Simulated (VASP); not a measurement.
Consider the following.

```yaml
crystal:
  lattice:
    - [4.03312, 0.00000, 0.00000]
    - [0.00000, 4.03312, 0.00000]
    - [0.00000, 0.00000, 4.03312]
  atoms:
    - { symbol: Ti, position: [0.50000, 0.50000, 0.50000] }
    - { symbol: Pb, position: [0.00000, 0.00000, 0.00000] }
    - { symbol: O, position: [0.50000, 0.00000, 0.50000] }
    - { symbol: O, position: [0.00000, 0.50000, 0.50000] }
    - { symbol: O, position: [0.50000, 0.50000, 0.00000] }
```

Calculation: PBE GGA, VASP's PBE PAW potentials (set 64) (plane waves; VASP 6.6.1). Settings: 400 eV cut-off, 8×8×8 Γ-centred mesh, Fermi-Dirac smearing of 0.010 eV, potentials Ti_sv Pb_d O.

Unless said otherwise, spin-orbit coupling is left out, though it shifts the bands of the heavy elements here.

Question: Give the energies of bands 13 to 25 at the high-symmetry points, in eV from the valence-band maximum.

Answer: 
```tsv
band	Γ	X	M	R
13	-5.93	-6.97	-7.38	-5.66
14	-3.48	-4.20	-4.31	-4.82
15	-3.48	-2.75	-3.98	-4.82
16	-3.48	-2.75	-2.64	-4.82
17	-1.18	-2.52	-2.64	-4.54
18	-1.18	-2.52	-2.28	-3.96
19	-1.18	-1.41	-2.28	-3.96
20	-0.80	-0.76	-1.91	-0.16
21	-0.80	-0.76	-1.49	-0.16
22	-0.80	0.00	-0.12	-0.16
23	1.69	1.70	3.19	3.48
24	1.69	2.75	3.19	3.48
25	1.69	3.18	3.79	3.48
```

The gap is indirect, 1.69 eV, from the valence maximum at X to the conduction minimum at Γ.

The structure is a typed PbTiO3 crystal. The cell was not relaxed at this level.
